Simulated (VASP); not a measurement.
Given:

```yaml
crystal:
  lattice:
    - [3.86076, 0.00000, 0.00000]
    - [0.00000, 3.86076, 0.00000]
    - [0.00000, 0.00000, 3.86076]
  atoms:
    - { symbol: Sr, position: [0.00000, 0.00000, 0.00000] }
    - { symbol: V, position: [0.50000, 0.50000, 0.50000] }
    - { symbol: O, position: [0.50000, 0.00000, 0.50000] }
    - { symbol: O, position: [0.00000, 0.50000, 0.50000] }
    - { symbol: O, position: [0.50000, 0.50000, 0.00000] }
```

Level of theory: PW91 GGA, VASP's PBE PAW potentials (set 64) (plane waves; VASP). Numerical set-up: 520 eV cut-off, 9×9×9 Γ-centred mesh, tetrahedra with Blöchl corrections, potentials Sr_sv V_sv O.

Tabulate the total density of states (states/eV per cell) against energy (eV; zero at the valence-band maximum or, without a gap, the Fermi level).

```
E (eV) | DOS (states/eV)
    -9.98 |  0.00
    -9.41 |  0.00
    -8.85 |  0.00
    -8.28 |  0.00
    -7.71 |  0.00
    -7.15 |  0.00
    -6.58 | ###################### 4.17
    -6.02 | ####################### 4.37
    -5.45 | ############################## 5.71
    -4.88 | ################ 2.95
    -4.32 | ########## 1.89
    -3.75 | ######## 1.54
    -3.19 | ############################## 5.63
    -2.73 | #################### 3.71
    -2.17 | ######### 1.70
    -1.60 |  0.00
    -1.03 |  0.00
    -0.47 | ###### 1.22
     0.10 | ########### 2.06
     0.67 | ######################## 4.50
     1.23 | ############## 2.67
     1.80 | ##### 0.98
     2.36 | ###### 1.08
     2.93 | ### 0.51
     3.50 | ## 0.33
```
Within 2 eV below the Fermi level the largest weight inside VASP's projection spheres is V d.

The compound is SrVO3 in the cubic perovskite structure. It was relaxed first. The run is not spin-polarised, so no magnetic state was tried. The electron count is odd and the run is not spin-polarised, which forces a metal.
